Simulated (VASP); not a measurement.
# InBiF2 in VASP: further runs, part 2 of 2

VASP 6.6.1. Earlier steps stand in the parts before.

## 3. Single point, PBE+D3(BJ)

INCAR

```
SYSTEM = InBiF2
  PREC = Accurate
  ENCUT = 520
  EDIFF = 1E-7
  ISMEAR = 0
  SIGMA = 0.1
  LREAL = .False.
  LASPH = .True.
  NELM = 100
  ALGO = Fast
  ISIF = 2
  LWAVE = .False.
  LCHARG = .False.
  LDIPOL = .True.
  IDIPOL = 3
  DIPOL = 0.5 0.5 0.473
  GGA = PE
  IVDW = 12
  NBANDS = 29
```

KPOINTS

```
Automatic mesh
0
Gamma
  9 9 1
  0 0 0
```

POSCAR

```
InBiF2
1.0
    5.1219425371      0.0000000000      0.0000000000
   -2.5609712685      4.4357323538      0.0000000000
    0.0000000000      0.0000000000     33.8133333376
In Bi F
1 1 2
Direct
    0.3333333333      0.6666666667      0.4803647526
    0.6666666667      0.3333333333      0.4658817456
    0.3333333333      0.6666666667      0.5392911800
    0.6666666667      0.3333333333      0.4054323531
```

Potentials or basis: VASP PAW PBE potentials, release 64 (In_d, Bi_d, F).

The run is started by

```
$ cat potpaw_PBE.64/In_d/POTCAR potpaw_PBE.64/Bi_d/POTCAR potpaw_PBE.64/F/POTCAR > POTCAR
$ mpirun -np 1 vasp_std > vasp.out
```

OUTCAR:

```text
SYSTEM = InBiF2
   PREC = Accurate
   ENCUT = 520
   EDIFF = 1E-7
   ISMEAR = 0
   LREAL = .False.
   LASPH = .True.
   NELM = 100
   ISIF = 2
   GGA = PE
   IVDW = 12
 IVDW          = 12

 ion  position               nearest neighbor table
   1  0.333  0.667  0.480-   3 1.99   2 3.00   2 3.00   2 3.00
   2  0.667  0.333  0.466-   4 2.04   1 3.00   1 3.00   1 3.00
   3  0.333  0.667  0.539-   1 1.99
   4  0.667  0.333  0.405-   2 2.04

  LATTYP: Found a hexagonal cell.
 ALAT       =     5.1219425371
 C/A-ratio  =     6.6016619852

  Lattice vectors:

 A1 = (   5.1219425371,   0.0000000000,   0.0000000000)
 A2 = (  -2.5609712685,   4.4357323538,   0.0000000000)
 A3 = (   0.0000000000,   0.0000000000,  33.8133333376)

Analysis of symmetry for initial positions (statically):
=====================================================================
 Subroutine PRICEL returns:
 Original cell was already a primitive cell.

 Routine SETGRP: Setting up the symmetry group for a
 hexagonal supercell.

 Subroutine GETGRP returns: Found  6 space group operations
 (whereof  6 operations were pure point group operations)
 out of a pool of 24 trial point group operations.

The static configuration has the point symmetry C_3v.

Analysis of symmetry for dynamics (positions and initial velocities):
=====================================================================
 Subroutine PRICEL returns:
 Original cell was already a primitive cell.

 Routine SETGRP: Setting up the symmetry group for a
 hexagonal supercell.

 Subroutine GETGRP returns: Found  6 space group operations
 (whereof  6 operations were pure point group operations)
 out of a pool of 24 trial point group operations.

The dynamic configuration has the point symmetry C_3v.

 Subroutine INISYM returns: Found  6 space group operations
 (whereof  6 operations are pure point group operations),
 and found     1 'primitive' translations
[... 111 lines left out ...]
   GGA     = PE    functional components
   LHFCALC =     F    Hartree Fock is set to
   AEXX    =    0.0000 exact exchange contribution
   IVDW    =    12    specifies the selected vdW correction
   LEPSILON=     F    determine dielectric tensor
   LRPA    =     F    only Hartree local field effects (RPA)
 non-spin polarized calculation
 RMM-DIIS sequential band-by-band and
 Gauss-broadening in eV      SIGMA  =   0.10
  energy-cutoff  :      520.00
  volume of cell :      768.22
 maximum number of plane-waves:     20873
 NGX is ok and might be reduce to    40
   NGX = 19   NGY = 19   NGZ =125

 dipolmoment           0.000000      0.000000     -0.000000 electrons x Angstroem

 number of electron      42.0000007 magnetization

 dipolmoment           0.000000      0.000000      0.068306 electrons x Angstroem

 Free energy of the ion-electron system (eV)
  ---------------------------------------------------
  ext. energy  EPLUGINS =         0.00000000
  ---------------------------------------------------
  free energy    TOTEN  =       -14.85426824 eV

  energy without entropy =      -14.85211705  energy(sigma->0) =      -14.85319265

 E-fermi :  -5.8727     XC(G=0):  -1.4531

 val. band max:       -5.8914467586   @ k =   0.0000   0.0000   0.0000
 cond. band min:      -5.2586127377   @ k =   0.1111   0.0000   0.0000
 fundamental gap:      0.6328340209
 Fermi energy:        -5.8727117759

 k-point     1 :       0.0000    0.0000    0.0000
  band No.  band energies     occupation
      1     -29.3910      2.00000
      2     -28.4700      2.00000
      3     -28.4700      2.00000
      4     -28.4027      2.00000
      5     -28.4027      2.00000
      6     -27.2626      2.00000
[... 373 lines left out ...]
     28       2.7121      0.00000
     29       2.7652      0.00000

------------------------ aborting loop because EDIFF is reached ----------------------------------------

 vacuum level on the upper side and lower side of the slab       (xc-potential included)         0.262        -0.273

 Edisp (eV)   -0.32237

 E8    (eV) :    -0.1552

  FORCE on cell =-STRESS in cart. coord.  units (eV):
  Direction    XX          YY          ZZ          XY          YZ          ZX
  --------------------------------------------------------------------------------------
  -------------------------------------------------------------------------------------
  Total      -0.08170    -0.08170     0.39131    -0.00000    -0.00000     0.00000
  in kB      -0.17039    -0.17039     0.81609    -0.00000    -0.00000     0.00000
  external pressure =        0.16 kB  Pullay stress =        0.00 kB

 VOLUME and BASIS-vectors are now :
 -----------------------------------------------------------------------------
  energy-cutoff  :      520.00
  volume of cell :      768.22
      direct lattice vectors                 reciprocal lattice vectors
     5.121942537  0.000000000  0.000000000     0.195238426  0.112720958  0.000000000
    -2.560971268  4.435732354  0.000000000     0.000000000  0.225441916  0.000000000
     0.000000000  0.000000000 33.813333338     0.000000000  0.000000000  0.029574132

 POSITION                                       TOTAL-FORCE (eV/Angst)
 -----------------------------------------------------------------------------------
     -0.00000      2.95715     16.24273         0.000000      0.000000     -0.126537
      2.56097      1.47858     15.75301        -0.000000     -0.000000      0.116534
     -0.00000      2.95715     18.23523        -0.000000      0.000000      0.128376
      2.56097      1.47858     13.70902         0.000000     -0.000000     -0.118373
 -----------------------------------------------------------------------------------
    total drift:                               -0.000000      0.000000      0.000758

  FREE ENERGIE OF THE ION-ELECTRON SYSTEM (eV)
  ---------------------------------------------------
  free  energy   TOTEN  =       -15.1766346743 eV

  energy  without entropy=      -15.1744834831  energy(sigma->0) =      -15.17555908

 vacuum level on the upper side and lower side of the slab         1.613         1.069
```

OSZICAR:

```text
N       E                     dE             d eps       ncg     rms          rms(c)
DAV:   1     0.365520350136E+03    0.36552E+03   -0.16332E+04   912   0.102E+03
DAV:   2     0.553049912039E+02   -0.31022E+03   -0.30124E+03   874   0.277E+02
DAV:   3    -0.143991538206E+02   -0.69704E+02   -0.69145E+02   858   0.133E+02
[... 20 lines left out ...]
RMM:  24    -0.148542665513E+02   -0.36331E-05   -0.12185E-07   638   0.226E-03    0.932E-04
RMM:  25    -0.148542671165E+02   -0.56520E-06   -0.56725E-08   541   0.166E-03    0.429E-04
RMM:  26    -0.148542679558E+02   -0.83937E-06   -0.67094E-08   541   0.176E-03    0.132E-04
RMM:  27    -0.148542681557E+02   -0.19981E-06   -0.51679E-08   534   0.169E-03    0.130E-04
RMM:  28    -0.148542682416E+02   -0.85924E-07   -0.37156E-08   426   0.134E-03
   1 F= -.15176635E+02 E0= -.15175559E+02  d E =-.215119E-02
```

Wall time 8.6 min (1 thread of Intel Xeon 6975P-C (Granite Rapids), shared host); peak memory 0.97 GiB.

What came out:

```
Free energy                : -15.1766 eV
Largest force              : 0.128 eV/Å
Band gap on the k mesh     : none (metal or under the smearing width)
Dispersion energy per atom : -0.081 eV
```

Forces in eV/Å, atoms in the order of the input:
```
In   0.000  0.000 -0.127
Bi   0.000  0.000  0.117
F    0.000  0.000  0.128
F    0.000  0.000 -0.118
```

Levels at points of the mesh, in eV from the Fermi level:
| k point | band 17 | band 18 | band 19 | band 20 | band 21 | band 22 | band 23 | band 24 | band 25 | band 26 |
| --- | --- | --- | --- | --- | --- | --- | --- | --- | --- | --- |
| (0.00, 0.00, 0.00) | -3.37 | -2.35 | -2.35 | -0.72 | -0.02 | -0.02 | 1.81 | 3.99 | 3.99 | 5.78 |

Caveat: spin-orbit coupling is left out, which moves the levels of the heavy elements.

## 4. Single point, PBE+D3(BJ)

INCAR

```
PREC = Accurate
ENCUT = 520
EDIFF = 1E-6
ISMEAR = 0
SIGMA = 0.1
LREAL = False
LASPH = True
NELM = 100
ALGO = Fast
ISIF = 2
LWAVE = False
LCHARG = False
LDIPOL = True
IDIPOL = 3
DIPOL = 0.5 0.5 0.473
GGA = PE
IVDW = 12
NBANDS = 29
```

KPOINTS

```
Automatic mesh
0
Gamma
  12 12 1
```

POSCAR is that of step 3.

Potentials or basis: VASP PAW PBE potentials, release 64 (In_d, Bi_d, F).

The run is started by

```
$ cat potpaw_PBE.64/In_d/POTCAR potpaw_PBE.64/Bi_d/POTCAR potpaw_PBE.64/F/POTCAR > POTCAR
$ mpirun -np 1 vasp_std > vasp.out
```

OUTCAR:

```text
PREC = Accurate
   ENCUT = 520
   EDIFF = 1E-6
   ISMEAR = 0
   LREAL = False
   LASPH = True
   NELM = 100
   ISIF = 2
   GGA = PE
   IVDW = 12
 IVDW          = 12

 ion  position               nearest neighbor table
   1  0.333  0.667  0.480-   3 1.99   2 3.00   2 3.00   2 3.00
   2  0.667  0.333  0.466-   4 2.04   1 3.00   1 3.00   1 3.00
   3  0.333  0.667  0.539-   1 1.99
   4  0.667  0.333  0.405-   2 2.04

  LATTYP: Found a hexagonal cell.
 ALAT       =     5.1219425371
 C/A-ratio  =     6.6016619852

  Lattice vectors:
[... 809 lines left out ...]
  --------------------------------------------------------------------------------------
  -------------------------------------------------------------------------------------
  Total      -0.08398    -0.08398     0.39646    -0.00000     0.00000     0.00000
  in kB      -0.17515    -0.17515     0.82684    -0.00000     0.00000     0.00000
  external pressure =        0.16 kB  Pullay stress =        0.00 kB

 VOLUME and BASIS-vectors are now :
 -----------------------------------------------------------------------------
  energy-cutoff  :      520.00
  volume of cell :      768.22
      direct lattice vectors                 reciprocal lattice vectors
     5.121942537  0.000000000  0.000000000     0.195238426  0.112720958  0.000000000
    -2.560971268  4.435732354  0.000000000     0.000000000  0.225441916  0.000000000
     0.000000000  0.000000000 33.813333338     0.000000000  0.000000000  0.029574132

 POSITION                                       TOTAL-FORCE (eV/Angst)
 -----------------------------------------------------------------------------------
     -0.00000      2.95715     16.24273         0.000000     -0.000000     -0.124824
      2.56097      1.47858     15.75301         0.000000     -0.000000      0.115948
     -0.00000      2.95715     18.23523        -0.000000      0.000000      0.127972
      2.56097      1.47858     13.70902        -0.000000     -0.000000     -0.119096
 -----------------------------------------------------------------------------------
    total drift:                               -0.000000      0.000000      0.000738

  FREE ENERGIE OF THE ION-ELECTRON SYSTEM (eV)
  ---------------------------------------------------
  free  energy   TOTEN  =       -15.1768592843 eV

  energy  without entropy=      -15.1753821206  energy(sigma->0) =      -15.17612070

 vacuum level on the upper side and lower side of the slab         1.613         1.069
```

OSZICAR:

```text
N       E                     dE             d eps       ncg     rms          rms(c)
DAV:   1     0.364553381946E+03    0.36455E+03   -0.16329E+04  1438   0.102E+03
DAV:   2     0.547832948193E+02   -0.30977E+03   -0.30220E+03  1382   0.276E+02
DAV:   3    -0.145852174107E+02   -0.69369E+02   -0.68797E+02  1379   0.133E+02
DAV:   4    -0.176414527516E+02   -0.30562E+01   -0.30499E+01  1409   0.360E+01
[... 16 lines left out ...]
RMM:  21    -0.148544604664E+02   -0.26786E-05   -0.95537E-07   900   0.576E-03    0.370E-03
RMM:  22    -0.148544644794E+02   -0.40130E-05   -0.54777E-07   820   0.538E-03    0.464E-03
RMM:  23    -0.148544754101E+02   -0.10931E-04   -0.15121E-06   954   0.114E-02    0.414E-03
RMM:  24    -0.148544936654E+02   -0.18255E-04   -0.90383E-07   979   0.596E-03    0.112E-02
RMM:  25    -0.148544928516E+02    0.81375E-06   -0.77466E-07   848   0.866E-03
   1 F= -.15176859E+02 E0= -.15176121E+02  d E =-.147716E-02
```

Wall time 10 min (1 thread of Intel Xeon 6975P-C (Granite Rapids), shared host); peak memory 1.1 GiB.

Results:

| Property | Result |
| --- | --- |
| Free energy | -15.1769 eV |
| Largest force | 0.128 eV/Å |
| Band gap on the k mesh | none (metal or under the smearing width) |
| Dispersion energy per atom | -0.081 eV |

Forces in eV/Å, atoms in the order of the input:
```
In   0.000  0.000 -0.125
Bi   0.000  0.000  0.116
F    0.000  0.000  0.128
F    0.000  0.000 -0.119
```

Caveat: spin-orbit coupling is left out, which moves the levels of the heavy elements.

## 5. Single point, PBE+D3(BJ)

This run uses another cell than the first one, of 155.38 Å³/atom, 0.809 times its volume.

INCAR

```
  PREC = Accurate
  ENCUT = 520
  EDIFF = 1E-7
  ISMEAR = 0
  SIGMA = 0.1
  LREAL = F
  LASPH = T
  NELM = 100
  ALGO = Fast
  ISIF = 2
  LWAVE = F
  LCHARG = F
  LDIPOL = T
  IDIPOL = 3
  DIPOL = 0.5 0.5 0.500
  GGA = PE
  IVDW = 12
  NBANDS = 29
```

KPOINTS is that of step 4.

POSCAR

```
InBiF2
1.0
    4.7357000000      0.0000000000      0.0000000000
   -2.3678500000      4.1012365047      0.0000000000
    0.0000000000      0.0000000000     32.0000000000
In Bi F
1 1 2
Direct
    0.3333333333      0.6666666667      0.5151041667
    0.6666666667      0.3333333333      0.4848958333
    0.3333333333      0.6666666667      0.5772916667
    0.6666666667      0.3333333333      0.4208333333
```

The run is started by

```
$ cat potpaw_PBE.64/In_d/POTCAR potpaw_PBE.64/Bi_d/POTCAR potpaw_PBE.64/F/POTCAR > POTCAR
$ mpirun -np 1 vasp_std > vasp.out
```

Wall time 7.2 min (1 thread of Intel Xeon 6975P-C (Granite Rapids), shared host); peak memory 0.86 GiB.

It converged, with:

- Free energy: -14.8824 eV
- Largest force: 0.235 eV/Å
- Band gap on the k mesh: none (metal or under the smearing width)
- Dispersion energy per atom: -0.094 eV

Forces on the atoms (eV/Å):
```
In   0.000  0.000 -0.133
Bi   0.000  0.000  0.189
F    0.000  0.000 -0.235
F    0.000  0.000  0.178
```

Levels at points of the mesh, in eV from the Fermi level:
```tsv
k point	band 17	band 18	band 19	band 20	band 21	band 22	band 23	band 24	band 25	band 26
(0.00, 0.00, 0.00)	-3.69	-2.76	-2.76	-0.46	-0.02	-0.02	1.10	3.98	3.98	5.22
(0.50, 0.00, 0.00)	-3.76	-2.98	-2.83	-2.72	-1.00	1.15	2.26	3.82	6.63	7.48
```

Caveat: spin-orbit coupling is left out, which moves the levels of the heavy elements.

## 6. The runs side by side

| cell | k mesh | further INCAR settings | gap on the mesh (eV) | largest force (eV/Å) |
| --- | --- | --- | --- | --- |
| P3m1, 192.06 Å³/atom | 9 × 9 × 1 | ALGO = Fast; EDIFF = 1e-07; NBANDS = 29 | none | 0.13 |
| P3m1, 192.06 Å³/atom | 12 × 12 × 1 | ALGO = Fast; EDIFF = 1e-06; NBANDS = 29 | none | 0.13 |
| P3m1, 155.38 Å³/atom | 12 × 12 × 1 | ALGO = Fast; EDIFF = 1e-07; NBANDS = 29 | none | 0.24 |

Alike in all rows: task single point; level PBE+D3(BJ); potentials or basis VASP PAW PBE potentials, release 64 (In_d, Bi_d, F); no spin polarisation; cutoff (eV) 520; smearing gaussian 0.1 eV.

Every run on the cell as given and a fine mesh finds a metal.

Caveats: spin-orbit coupling is left out, which moves the levels of the heavy elements.

Absolute energies hang on the potentials; compare differences alone.
